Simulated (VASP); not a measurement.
# A VASP study of Na2B (PBEsol): structure first, properties next, part 4 of 5

Wanted: the relaxed cell of Na2B and its properties. The cell is generated by rule, not measured, and may not be a known phase.

VASP 6.6.1; PBEsol; plane waves and PAW (Na_pv, B); invented cell.

Still holding for the runs below: This run has no spin polarisation. Its electron count is odd, so without a moment it is a metal by construction.

So far. Step 6 (Band structure (PBEsol)): There is no gap at this level. Step 6 (Band structure (PBEsol)): Of the bands kept, 3 cross the Fermi level on this path. The relaxed cell has a = 5.150, c = 2.389 Å (conventional setting).

**7. Density of states (PBEsol)**

A density of states needs more k-points than a total energy; ISMEAR = -5 takes tetrahedra, and LORBIT projects the states on the PAW spheres. The mesh is finer than in the run before.

Input file INCAR:

```
SYSTEM = Na2B
PREC = Accurate
ENCUT = 420
EDIFF = 1E-06
NELM = 100
ISMEAR = -5
SIGMA = 0.05
LREAL = .FALSE.
ALGO = Normal
GGA = PS
NBANDS = 21
LORBIT = 11
LWAVE = .FALSE.
LCHARG = .FALSE.
NEDOS = 2001
```

Input file POSCAR:

```
Na2B
1.0
    5.1497331615      0.0000000000      0.0000000000
    0.0000000000      5.1497331615      0.0000000000
    0.0000000000      0.0000000000      2.3889927888
Na B
2 1
Direct
    0.0000000000      0.5000000000      0.5000000000
    0.5000000000      0.0000000000      0.5000000000
    0.0000000000      0.0000000000      0.5000000000
```

Input file KPOINTS:

```
Automatic mesh
0
Gamma
8 8 16
0 0 0
```

PAW data sets: Na_pv and B (PBE family, release 64).

Run with:

```console
mpirun -np 1 vasp_std
```

The log of the run:

```text
[... set-up lines as in an earlier step ...]
 entering main loop
       N       E                     dE             d eps       ncg     rms          rms(c)
DAV:   1     0.131751982802E+03    0.13175E+03   -0.73214E+03  5695   0.715E+02
DAV:   2     0.607580957289E+00   -0.13114E+03   -0.12534E+03  5882   0.250E+02
DAV:   3    -0.715397781620E+01   -0.77616E+01   -0.76759E+01  6971   0.624E+01
DAV:   4    -0.726503569606E+01   -0.11106E+00   -0.11084E+00  6530   0.808E+00
DAV:   5    -0.726651701652E+01   -0.14813E-02   -0.14802E-02  6627   0.933E-01    0.280E+00
DAV:   6    -0.635003268302E+01    0.91648E+00   -0.85333E-01  7902   0.424E+00    0.969E-01
DAV:   7    -0.630696936160E+01    0.43063E-01   -0.10905E-01  6751   0.124E+00    0.635E-01
DAV:   8    -0.629577038986E+01    0.11199E-01   -0.18326E-02  6420   0.714E-01    0.143E-01
DAV:   9    -0.629459088250E+01    0.11795E-02   -0.33239E-03  6779   0.267E-01    0.524E-02
DAV:  10    -0.629460486708E+01   -0.13985E-04   -0.25474E-04  6525   0.690E-02    0.216E-02
DAV:  11    -0.629458093415E+01    0.23933E-04   -0.17540E-05  6605   0.214E-02    0.335E-03
DAV:  12    -0.629458175304E+01   -0.81889E-06   -0.78273E-07  5999   0.664E-03
   1 F= -.62945818E+01 E0= -.62945818E+01  d E =0.000000E+00
 -----------------------------------------------------------------------------
|                                                                             |
|           W    W    AA    RRRRR   N    N  II  N    N   GGGG   !!!           |
|           W    W   A  A   R    R  NN   N  II  NN   N  G    G  !!!           |
|           W    W  A    A  R    R  N N  N  II  N N  N  G       !!!           |
|           W WW W  AAAAAA  RRRRR   N  N N  II  N  N N  G  GGG   !            |
|           WW  WW  A    A  R   R   N   NN  II  N   NN  G    G                |
|           W    W  A    A  R    R  N    N  II  N    N   GGGG   !!!           |
|                                                                             |
|     Tetrahedron method does not include variations of the Fermi             |
|     occupations, so forces and stress will be inaccurate. We suggest        |
|     using a different smearing scheme ISMEAR = 1 or 2 for metals in         |
|     relaxations.                                                            |
|                                                                             |
 -----------------------------------------------------------------------------
```

Wall time 72 s (1 MPI rank of AMD EPYC 7R43, shared host); peak memory 0.19 GiB.

Parts of OUTCAR (step 7):

```text
   k-points           NKPTS =    135   k-points in BZ     NKDIM =    135   number of bands    NBANDS=     21

   NELECT =      17.0000    total number of electrons

 E-fermi :   1.5943

 k-point     1 :       0.0000    0.0000    0.0000
  band No.  band energies     occupation
    ...
      6     -23.1139      2.00000
      7      -6.0843      2.00000
      8       0.1029      2.00000
      9       0.1029      2.00000
     10       0.6775      2.00000
     11       4.5742      0.00000
     12       6.5397      0.00000
     13       6.5397      0.00000
     14       7.2661      0.00000
     15       8.9676      0.00000
    ...

  Total       -0.1800654     -0.1800654      0.5381593      0.0000000      0.0000000     -0.0000000
  in kB       -4.5536183     -4.5536183     13.6093432      0.0000000      0.0000000     -0.0000000
  external PRESSURE =       1.5007022 kB  Pullay stress =       0.0000000 kB

  FREE ENERGIE OF THE ION-ELECTRON SYSTEM (eV)
  ---------------------------------------------------
  free  energy   TOTEN  =        -6.2945817530 eV

  energy  without entropy=       -6.2945817530  energy(sigma->0) =       -6.29458175

[... 7 parts as in an earlier step ...]

[... 10 further parts left out ...]
```

With tetrahedra the forces and stress of a metal are not exact derivatives of the energy.

This step gave:

* irreducible k-points: 135
* free energy (TOTEN): -6.295 eV
* Fermi energy: 1.594 eV
* pressure: 0.1501 GPa
* DOS at the Fermi level: 1.094 states/eV/cell

The density of states has structure finer than the step of the table below, so its rows give means over 1 eV, whole bins alone (the curve runs from -12 to 7.98 eV). Peaks (eV: height): total 0.6: 1.78, 4.0: 3.18, 5.6: 2.70, 7.1: 1.85; B p 0.6: 0.391, 2.1: 0.454, 5.5: 0.392, 5.6: 0.406; B s -7.4: 0.467, 0.6: 0.112; Na s -2.7: 0.0948, 3.2: 0.159, 3.6: 0.147, 5.6: 0.130; Na p 0.6: 0.0614, 4.0: 0.248, 5.6: 0.338, 7.3: 0.147.

States under -12.0 eV and over 8.0 eV are left out. Table of density of states by energy, zero at the Fermi level; means over each step; values in states/eV/cell:

| energy (eV) | total | B p | B s | Na s | Na p |
| --- | --- | --- | --- | --- | --- |
| -9 | 0 | 0 | 0 | 0 | 0 |
| -8 | 0.0565 | 8.8e-5 | 0.0197 | 0.00212 | 2.3e-4 |
| -7 | 0.768 | 0.00902 | 0.277 | 0.0165 | 0.0104 |
| -6 | 0.374 | 0.0175 | 0.127 | 0.00655 | 0.00524 |
| -5 | 0.285 | 0.0230 | 0.0911 | 0.00421 | 0.00393 |
| -4 | 0.239 | 0.0273 | 0.0717 | 0.00300 | 0.00319 |
| -3 | 0.561 | 0.0653 | 0.0830 | 0.0408 | 0.00895 |
| -2 | 1.09 | 0.202 | 0.0402 | 0.0774 | 0.0285 |
| -1 | 1.11 | 0.253 | 0.0310 | 0.0499 | 0.0409 |
| 0 | 1.13 | 0.228 | 0.0392 | 0.0457 | 0.0406 |
| 1 | 1.22 | 0.253 | 0.0452 | 0.0361 | 0.0423 |
| 2 | 1.32 | 0.367 | 0.0394 | 0.0523 | 0.0425 |
| 3 | 1.09 | 0.127 | 0.0376 | 0.110 | 0.0487 |
| 4 | 1.73 | 0.243 | 0.0377 | 0.126 | 0.106 |
| 5 | 1.31 | 0.176 | 0.0225 | 0.0912 | 0.132 |
| 6 | 1.54 | 0.167 | 0.0195 | 0.0858 | 0.163 |
| 7 | 1.40 | 0.165 | 0.0220 | 0.0748 | 0.109 |

The finer mesh and the other smearing move the Fermi level by -0.05 eV from the 5×5×11 run, a small shift, which tests the Fermi level alone.

**8. Vibrations at Γ (PBEsol)**

Zone-centre modes test whether the atoms sit at a minimum within this cell. IBRION = 8 takes the force constants from linear response, which needs tightly converged orbitals.

Input file INCAR:

```
SYSTEM = Na2B
PREC = Accurate
ENCUT = 420
EDIFF = 1E-08
NELM = 100
ISMEAR = 1
SIGMA = 0.2
LREAL = .FALSE.
ALGO = Normal
GGA = PS
NBANDS = 14
LORBIT = 11
LWAVE = .FALSE.
LCHARG = .FALSE.
IBRION = 8
ISIF = 2
```

POSCAR is that of step 7.

KPOINTS is that of step 7.

Run with:

```console
mpirun -np 1 vasp_std
```

The log of the run:

```text
[... set-up lines as in an earlier step ...]
 entering main loop
       N       E                     dE             d eps       ncg     rms          rms(c)
DAV:   1     0.107243244400E+03    0.10724E+03   -0.81120E+03  3786   0.107E+03
DAV:   2    -0.174248026102E+01   -0.10899E+03   -0.10604E+03  4146   0.298E+02
DAV:   3    -0.716833883229E+01   -0.54259E+01   -0.53618E+01  4758   0.749E+01
DAV:   4    -0.724610531101E+01   -0.77766E-01   -0.77686E-01  4286   0.975E+00
DAV:   5    -0.724746631409E+01   -0.13610E-02   -0.13609E-02  4822   0.129E+00    0.280E+00
DAV:   6    -0.635784816707E+01    0.88962E+00   -0.12400E+00  5324   0.633E+00    0.961E-01
DAV:   7    -0.632007000666E+01    0.37778E-01   -0.15129E-01  4270   0.188E+00    0.610E-01
DAV:   8    -0.630798320600E+01    0.12087E-01   -0.16624E-02  4158   0.980E-01    0.776E-02
DAV:   9    -0.630768027061E+01    0.30294E-03   -0.81412E-04  4964   0.218E-01    0.439E-02
DAV:  10    -0.630772028567E+01   -0.40015E-04   -0.25945E-04  4170   0.101E-01    0.199E-02
DAV:  11    -0.630770673272E+01    0.13553E-04   -0.40179E-05  4206   0.472E-02    0.205E-03
DAV:  12    -0.630770711913E+01   -0.38641E-06   -0.17596E-06  4398   0.102E-02    0.164E-03
DAV:  13    -0.630770696827E+01    0.15086E-06   -0.10530E-07  4856   0.227E-03    0.385E-04
DAV:  14    -0.630770694683E+01    0.21437E-07   -0.15885E-08  4130   0.105E-03    0.520E-05
DAV:  15    -0.630770694505E+01    0.17853E-08   -0.23547E-10  2580   0.115E-04
   1 F= -.63077069E+01 E0= -.63083024E+01  d E =0.178649E-02
 Linear response reoptimize wavefunctions to high precision
DAV:   1    -0.630770694305E+01    0.19979E-08   -0.88162E-11  2520   0.548E-05
DAV:   2    -0.630770694304E+01    0.11141E-10   -0.11595E-11  2418   0.259E-05
 Linear response DOF=           5
 Linear response progress:
  Degree of freedom:   1/  5
       N       E                     dE             d eps       ncg     rms          rms(c)
RMM:   1    -0.160522191758E+00   -0.16052E+00   -0.38717E-01  6939   0.535E+00
RMM:   2    -0.164273357480E+00   -0.37512E-02   -0.22007E-02  9916   0.121E+00    0.127E-02
RMM:   3    -0.164524225571E+00   -0.25087E-03   -0.15145E-03 11575   0.341E-01    0.525E-03
RMM:   4    -0.164523604375E+00    0.62120E-06   -0.67847E-05 11727   0.723E-02    0.285E-03
RMM:   5    -0.164518204946E+00    0.53994E-05   -0.49766E-06 11844   0.204E-02    0.114E-03
RMM:   6    -0.164514019883E+00    0.41851E-05   -0.55469E-07 11641   0.537E-03    0.201E-04
RMM:   7    -0.164513232026E+00    0.78786E-06   -0.90785E-08 12103   0.153E-03    0.990E-05
RMM:   8    -0.164512976950E+00    0.25508E-06   -0.29319E-08 11941   0.535E-04    0.131E-05
RMM:   9    -0.164512993968E+00   -0.17018E-07   -0.12523E-08 12180   0.213E-04    0.628E-06
RMM:  10    -0.164513036679E+00   -0.42711E-07   -0.92938E-09 12394   0.122E-04    0.155E-06
RMM:  11    -0.164513036017E+00    0.66222E-09   -0.11870E-08 11741   0.806E-05    0.143E-06
 first order change of Fermi-energy   0.49644E-04
 force on displaced ion       1 direction 1 :  -0.721   0.000   0.000
 Linear response progress:
  Degree of freedom:   2/  5
       N       E                     dE             d eps       ncg     rms          rms(c)
RMM:   1    -0.159857726441E+00   -0.15986E+00   -0.21147E-01  6634   0.720E+00
RMM:   2    -0.164049290659E+00   -0.41916E-02   -0.19211E-02 10008   0.120E+00    0.389E-02
RMM:   3    -0.164199836656E+00   -0.15055E-03   -0.13456E-03 11409   0.323E-01    0.167E-02
RMM:   4    -0.164177873279E+00    0.21963E-04   -0.72178E-05 12038   0.754E-02    0.527E-03
RMM:   5    -0.164157857561E+00    0.20016E-04   -0.52323E-06 11921   0.202E-02    0.142E-03
RMM:   6    -0.164148636753E+00    0.92208E-05   -0.88064E-07 12031   0.673E-03    0.588E-04
RMM:   7    -0.164145844971E+00    0.27918E-05   -0.20971E-07 11816   0.209E-03    0.990E-05
RMM:   8    -0.164145211774E+00    0.63320E-06   -0.80657E-08 11858   0.890E-04    0.337E-05
RMM:   9    -0.164145329282E+00   -0.11751E-06   -0.64175E-09 12391   0.464E-04    0.256E-05
RMM:  10    -0.164145389703E+00   -0.60421E-07    0.13056E-07 12069   0.268E-04    0.189E-06
RMM:  11    -0.164145417122E+00   -0.27420E-07    0.17513E-07 13048   0.168E-04    0.126E-06
RMM:  12    -0.164145451752E+00   -0.34630E-07    0.15469E-07 11578   0.114E-04    0.580E-07
RMM:  13    -0.164145456810E+00   -0.50573E-08    0.10633E-07  8181   0.848E-05    0.469E-07
RMM:  14    -0.164145459748E+00   -0.29383E-08    0.74088E-08  6219   0.658E-05    0.460E-07
 first order change of Fermi-energy   0.30118E-03
 force on displaced ion       1 direction 2 :   0.000  -4.184   0.000
 Linear response progress:
  Degree of freedom:   3/  5
       N       E                     dE             d eps       ncg     rms          rms(c)
RMM:   1    -0.154957401778E+00   -0.15496E+00   -0.33760E-01  6617   0.575E+00
RMM:   2    -0.159055544865E+00   -0.40981E-02   -0.24673E-02  9583   0.134E+00    0.106E-02
RMM:   3    -0.159438603195E+00   -0.38306E-03   -0.17631E-03 11197   0.366E-01    0.463E-03
RMM:   4    -0.159442485219E+00   -0.38820E-05   -0.59449E-05 11797   0.689E-02    0.376E-03
RMM:   5    -0.159429452587E+00    0.13033E-04   -0.32902E-06 11071   0.162E-02    0.948E-04
RMM:   6    -0.159421897711E+00    0.75549E-05   -0.41422E-07 11513   0.538E-03    0.671E-04
RMM:   7    -0.159418449885E+00    0.34478E-05   -0.40490E-08 11099   0.133E-03    0.175E-04
RMM:   8    -0.159418621215E+00   -0.17133E-06    0.58510E-10 11847   0.419E-04    0.829E-05
RMM:   9    -0.159419025941E+00   -0.40473E-06    0.23547E-08 11608   0.181E-04    0.118E-05
RMM:  10    -0.159419024058E+00    0.18828E-08    0.35268E-08 11900   0.698E-05    0.744E-06
 first order change of Fermi-energy   0.62654E-04
 force on displaced ion       1 direction 3 :   0.000   0.000   0.526
 Linear response progress:
  Degree of freedom:   4/  5
       N       E                     dE             d eps       ncg     rms          rms(c)
RMM:   1    -0.391518903412E-01   -0.39152E-01    0.28763E-02 10417   0.957E-01
RMM:   2    -0.381014309036E-01    0.10505E-02   -0.21535E-03 10369   0.183E-01    0.481E-02
RMM:   3    -0.381672186544E-01   -0.65788E-04   -0.20513E-04 10527   0.736E-02    0.192E-02
RMM:   4    -0.382674204440E-01   -0.10020E-03   -0.62597E-05 11429   0.426E-02    0.894E-03
RMM:   5    -0.382257016150E-01    0.41719E-04   -0.28361E-06 10890   0.116E-02    0.881E-04
RMM:   6    -0.382299702474E-01   -0.42686E-05   -0.18590E-07 11649   0.298E-03    0.439E-04
RMM:   7    -0.382286727915E-01    0.12975E-05   -0.12710E-08 11484   0.831E-04    0.628E-05
RMM:   8    -0.382287716547E-01   -0.98863E-07   -0.59327E-10 10765   0.176E-04    0.360E-05
RMM:   9    -0.382287829030E-01   -0.11248E-07   -0.36821E-10 11523   0.802E-05    0.512E-06
RMM:  10    -0.382287957472E-01   -0.12844E-07    0.76748E-10 12328   0.212E-05    0.349E-06
RMM:  11    -0.382288030536E-01   -0.73064E-08   -0.73481E-09 11357   0.964E-06    0.248E-07
 first order change of Fermi-energy  -0.19518E-03
 force on displaced ion       3 direction 1 :  -3.915   0.000   0.000
 Linear response progress:
  Degree of freedom:   5/  5
       N       E                     dE             d eps       ncg     rms          rms(c)
RMM:   1    -0.222778263785E-01   -0.22278E-01   -0.53638E-03  5284   0.420E-01
RMM:   2    -0.223339476345E-01   -0.56121E-04   -0.18909E-04  6065   0.571E-02    0.335E-02
RMM:   3    -0.222325921439E-01    0.10136E-03   -0.74424E-06  6787   0.126E-02    0.206E-02
RMM:   4    -0.221012708377E-01    0.13132E-03   -0.30246E-06  6374   0.116E-02    0.112E-03
RMM:   5    -0.221039924100E-01   -0.27216E-05   -0.18038E-07  6907   0.208E-03    0.417E-04
RMM:   6    -0.221081286366E-01   -0.41362E-05   -0.76099E-09  6544   0.470E-04    0.501E-05
RMM:   7    -0.221083176289E-01   -0.18899E-06   -0.56068E-10  7112   0.991E-05    0.308E-05
RMM:   8    -0.221080109642E-01    0.30666E-06   -0.26966E-11  6612   0.363E-05    0.472E-06
RMM:   9    -0.221080532577E-01   -0.42294E-07   -0.10552E-10  6580   0.111E-05    0.170E-06
RMM:  10    -0.221080536200E-01   -0.36229E-09   -0.12489E-10  5396   0.526E-06    0.396E-07
 first order change of Fermi-energy  -0.59426E-03
 force on displaced ion       3 direction 3 :   0.000  -0.000   1.029
 Linear response finished
```

It took 11 min on 1 MPI rank; peak memory 0.36 GiB.

(Continued in part 5 of 5.)

[Lines on the potential files, build, host, timing and source positions are cut from VASP's logs without a mark.]

[Logs are printed without paths, hosts, clocks, repeated set-up lines and the standing remarks that a program may print on its own settings, such as how far it seeks lower states.]

[Hosts, paths, dates, database ids (printed as entryN), source tags and the programs' standing remarks are cut or masked in the printed files.]

[A measured line is paired with the nearest computed mode of its activity, which favours agreement.]

[In band tables of VASP the shares of atoms and orbitals are scaled to a sum of 1 inside the atoms' spheres.]
